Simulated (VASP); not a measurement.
Elastic constants (GPa) of a crystal from PBEsol GGA, VASP's PBE PAW potentials (set 64) (VASP):

|  | xx | yy | zz | yz | xz | xy |
|---|---|---|---|---|---|---|
| xx | 145.5 | 45.2 | 20.0 | 0.0 | 0.0 | 0.0 |
| yy | 45.2 | 145.5 | 20.0 | 0.0 | 0.0 | 0.0 |
| zz | 20.0 | 20.0 | 76.4 | 0.0 | 0.0 | 0.0 |
| yz | 0.0 | 0.0 | 0.0 | 40.3 | 0.0 | 0.0 |
| xz | 0.0 | 0.0 | 0.0 | 0.0 | 40.3 | 0.0 |
| xy | 0.0 | 0.0 | 0.0 | 0.0 | 0.0 | 50.2 |

Finite-difference elastic constants of metals are sensitive to mesh and smearing; shear constants can be off by tens of GPa.

Q: Work out the Voigt, Reuss and Hill moduli, Young's modulus and Poisson's ratio.

A: All eigenvalues are positive (smallest 40.3 GPa), so the crystal is stable. K_V = (C11+C22+C33+2(C12+C13+C23))/9 = (367.4 + 2×85.2)/9 = 59.8 GPa; G_V = (367.4 − 85.2 + 3×130.8)/15 = 45.0 GPa. From the compliances, K_R = 52.3 GPa and G_R = 43.3 GPa. Hill: K = 56.0 GPa, G = 44.1 GPa, E = 9KG/(3K+G) = 104.8 GPa, ν = (3K−2G)/(2(3K+G)) = 0.188. K/G = 1.27, below Pugh's 1.75; universal anisotropy A^U = 0.34.

Q: With a density of 3.26 g/cm³, what are the mean sound speeds?

A: v_l = √((K+4G/3)/ρ) = 5.93 km/s and v_t = √(G/ρ) = 3.68 km/s. The crystal is SrAlSi (space group P-6m2), hexagonal.

The structure comes from a computed database's SrAlSi entry (P-6m2); how it stands against other phases isn't given here. It was relaxed first. The electron count is odd and the run is not spin-polarised, which forces a metal.
